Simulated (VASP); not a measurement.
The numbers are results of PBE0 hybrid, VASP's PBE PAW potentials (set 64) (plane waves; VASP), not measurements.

Input for VASP

POSCAR:
```
Mg2Ge
1.0
  0.0000000000   3.2060677739   3.2060677739
  3.2060677739   0.0000000000   3.2060677739
  3.2060677739   3.2060677739   0.0000000000
Mg Ge
2 1
Cartesian
  1.6030338870   1.6030338870   1.6030338870
  4.8091016609   4.8091016609   4.8091016609
  0.0000000000   3.2060677739   3.2060677739
```

File KPOINTS:
```
Automatic mesh
0
Gamma
4 4 4
0 0 0
```

File KPOINTS_OPT:
```
named points and PBE's band edges
8
Reciprocal
  0.000000   0.000000   0.000000 1 ! GAMMA
  0.500000   0.000000   0.500000 1 ! X
  0.500000   0.500000   0.500000 1 ! L
  0.500000   0.250000   0.750000 1 ! W
  0.375000   0.375000   0.750000 1 ! K
  0.625000   0.250000   0.625000 1 ! U
  0.035710   0.000000   0.035710 1 ! near an edge
  0.464290   0.000000   0.464290 1 ! near an edge
```

### INCAR
```
# general
SYSTEM  =Mg2Ge
PREC    =Accurate
ENCUT   =520
LREAL   =.FALSE.
LASPH   =.TRUE.
ISYM    =3

# electronic loop
EDIFF   =1E-6
NELM    =60
ALGO    =Normal
LMAXMIX =4

# smearing
ISMEAR  =0
SIGMA   =0.05

# functional
GGA     =PE
LHFCALC =.TRUE.
AEXX    =0.25
HFRCUT  =-1
PRECFOCK=Fast

# ions
ISIF    =2

# output
LWAVE   =.FALSE.
LCHARG  =.FALSE.
```

POTCAR, in this order: Mg Ge_d (PBE.64 set). Program: vasp_std. Read from the step before: WAVECAR.

What VASP printed:

**OSZICAR**
```
       N       E                     dE             d eps       ncg     rms          rms(c)
DAV:   1    -0.972600905326E+01   -0.97260E+01   -0.59901E-01   248   0.122E+01    0.659E-01
DAV:   2    -0.972637460752E+01   -0.36555E-03   -0.23220E-02   259   0.242E+00    0.477E-01
DAV:   3    -0.972531103258E+01    0.10636E-02   -0.41470E-03   243   0.116E+00    0.322E-01
DAV:   4    -0.972523908505E+01    0.71948E-04   -0.41768E-04   271   0.346E-01    0.205E-01
DAV:   5    -0.972520722545E+01    0.31860E-04   -0.26461E-05   263   0.706E-02    0.125E-01
DAV:   6    -0.972519071757E+01    0.16508E-04   -0.44512E-06   228   0.198E-02    0.753E-02
DAV:   7    -0.972518357215E+01    0.71454E-05   -0.20220E-06   233   0.112E-02    0.447E-02
DAV:   8    -0.972518031820E+01    0.32539E-05   -0.53709E-07   149   0.681E-03    0.266E-02
DAV:   9    -0.972517870310E+01    0.16151E-05   -0.22277E-07   134   0.467E-03    0.157E-02
DAV:  10    -0.972517791231E+01    0.79079E-06   -0.72607E-08   134   0.266E-03
   1 F= -.97251779E+01 E0= -.97251779E+01  d E =-.274497E-16
```

OUTCAR:
```
------------------------ aborting loop because EDIFF is reached ----------------------------------------
  FORCE on cell =-STRESS in cart. coord.  units (eV):
  Direction    XX          YY          ZZ          XY          YZ          ZX
  --------------------------------------------------------------------------------------
  Total       -0.4874487     -0.4874487     -0.4874487     -0.0000000     -0.0000000      0.0000000
  in kB      -11.8492636    -11.8492636    -11.8492636     -0.0000000     -0.0000000      0.0000000
  external PRESSURE =     -11.8492636 kB  Pullay stress =       0.0000000 kB
  volume of cell :       65.91
      direct lattice vectors                 reciprocal lattice vectors
     0.000000000  3.206067774  3.206067774    -0.155954283  0.155954283  0.155954283
     3.206067774  0.000000000  3.206067774     0.155954283 -0.155954283  0.155954283
     3.206067774  3.206067774  0.000000000     0.155954283  0.155954283 -0.155954283
  FREE ENERGIE OF THE ION-ELECTRON SYSTEM (eV)
  ---------------------------------------------------
  free  energy   TOTEN  =        -9.7251779123 eV

  energy  without entropy=       -9.7251779123  energy(sigma->0) =       -9.72517791

  exchange ACFDT corr.  =         0.00000000  see jH, gK, PRB 81, 115126
```
(Selected blocks of OUTCAR.)

**stdout**
```
...
 Reading from existing POTCAR
 LDA part: xc-table for (Slater+PW92), standard interpolation
 found WAVECAR, reading the header
 POSCAR, INCAR and KPOINTS ok, starting setup
 HFRCUT set to (new)   10.0233559247280
 reading WAVECAR
 the WAVECAR file was read successfully
 initial charge from wavefunction
 entering main loop
       N       E                     dE             d eps       ncg     rms          rms(c)
DAV:   1    -0.972600905326E+01   -0.97260E+01   -0.59901E-01   248   0.122E+01    0.659E-01
DAV:   2    -0.972637460752E+01   -0.36555E-03   -0.23220E-02   259   0.242E+00    0.477E-01
DAV:   3    -0.972531103258E+01    0.10636E-02   -0.41470E-03   243   0.116E+00    0.322E-01
DAV:   4    -0.972523908505E+01    0.71948E-04   -0.41768E-04   271   0.346E-01    0.205E-01
DAV:   5    -0.972520722545E+01    0.31860E-04   -0.26461E-05   263   0.706E-02    0.125E-01
DAV:   6    -0.972519071757E+01    0.16508E-04   -0.44512E-06   228   0.198E-02    0.753E-02
DAV:   7    -0.972518357215E+01    0.71454E-05   -0.20220E-06   233   0.112E-02    0.447E-02
DAV:   8    -0.972518031820E+01    0.32539E-05   -0.53709E-07   149   0.681E-03    0.266E-02
DAV:   9    -0.972517870310E+01    0.16151E-05   -0.22277E-07   134   0.467E-03    0.157E-02
DAV:  10    -0.972517791231E+01    0.79079E-06   -0.72607E-08   134   0.266E-03
   1 F= -.97251779E+01 E0= -.97251779E+01  d E =-.274497E-16
 Start KPOINTS_OPT (optional k-point list driver)
k-point batch [1-8\8]

 -----------------------------------------------------------------------------
|                     _     ____    _    _    _____     _                     |
|                    | |   |  _ \  | |  | |  / ____|   | |                    |
|                    | |   | |_) | | |  | | | |  __    | |                    |
|                    |_|   |  _ <  | |  | | | | |_ |   |_|                    |
|                     _    | |_) | | |__| | | |__| |    _                     |
|                    (_)   |____/   \____/   \_____|   (_)                    |
|                                                                             |
|                                                                             |
|     internal error in CHECK_GEN_LAYOUT: G-vectors changed at ik:12 old:     |
|     1768 new: 1762                                                          |
|                                                                             |
|     If you are not a developer, you should not encounter this problem.      |
|     Please submit a bug report.                                             |
|                                                                             |
 -----------------------------------------------------------------------------
```

VASP stops with an error: internal error in CHECK_GEN_LAYOUT: G-vectors changed at ik:12 old: 1768 new: 1762 If you are not a developer, you should not encounter this problem. Please submit a bug report.

The compound is Mg2Ge in the antifluorite structure. The cell was relaxed with PBE, not PBE0, so a pressure remains. The k-mesh is coarse (spacing up to 0.42 per Å, 2π included), so the numbers may not be converged in it.
